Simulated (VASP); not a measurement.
OSZICAR of a VASP run on NbC (rock salt):

OSZICAR:
```
       N       E                     dE             d eps       ncg     rms          rms(c)
DAV:   1     0.164575723877E+03    0.16458E+03   -0.10104E+04  2504   0.159E+03
DAV:   2    -0.134756216984E+02   -0.17805E+03   -0.17060E+03  2780   0.527E+02
DAV:   3    -0.236262566267E+02   -0.10151E+02   -0.96748E+01  3648   0.101E+02
DAV:   4    -0.242897463388E+02   -0.66349E+00   -0.65980E+00  3784   0.260E+01
DAV:   5    -0.243185938051E+02   -0.28847E-01   -0.28538E-01  3828   0.442E+00    0.130E+01
DAV:   6    -0.206861464294E+02    0.36324E+01   -0.19533E+01  3896   0.388E+01    0.389E+00
DAV:   7    -0.205513012351E+02    0.13485E+00   -0.79616E-01  3612   0.962E+00    0.229E+00
DAV:   8    -0.205489884139E+02    0.23128E-02   -0.12030E-01  3388   0.383E+00    0.668E-01
DAV:   9    -0.205461283655E+02    0.28600E-02   -0.23461E-02  3360   0.122E+00    0.312E-01
DAV:  10    -0.205464785271E+02   -0.35016E-03   -0.15610E-03  3816   0.486E-01    0.119E-01
DAV:  11    -0.205463854325E+02    0.93095E-04   -0.59388E-04  3056   0.182E-01    0.251E-02
DAV:  12    -0.205463857337E+02   -0.30121E-06   -0.40611E-05  3816   0.973E-02    0.934E-03
DAV:  13    -0.205463851810E+02    0.55267E-06   -0.21555E-06  3904   0.138E-02    0.617E-03
DAV:  14    -0.205463853382E+02   -0.15715E-06   -0.55311E-07  3108   0.140E-02    0.536E-03
DAV:  15    -0.205463852935E+02    0.44724E-07   -0.41211E-08  1648   0.365E-03
   1 F= -.20546385E+02 E0= -.20546104E+02  d E =-.843142E-03
```

Which electronic solver shows in the log?

It is blocked Davidson (ALGO = Normal, or the opening steps of other solvers). The INCAR had ALGO = Normal.

Can the final energy be trusted as converged?

Self-consistency was reached. It stopped with EDIFF = 1E-7, NELM = 100 (PBE GGA, plane waves, VASP's PBE PAW potentials (set 64)).

The compound is NbC in the rock salt structure. It was relaxed first. The electron count is odd and the run is not spin-polarised, which forces a metal.
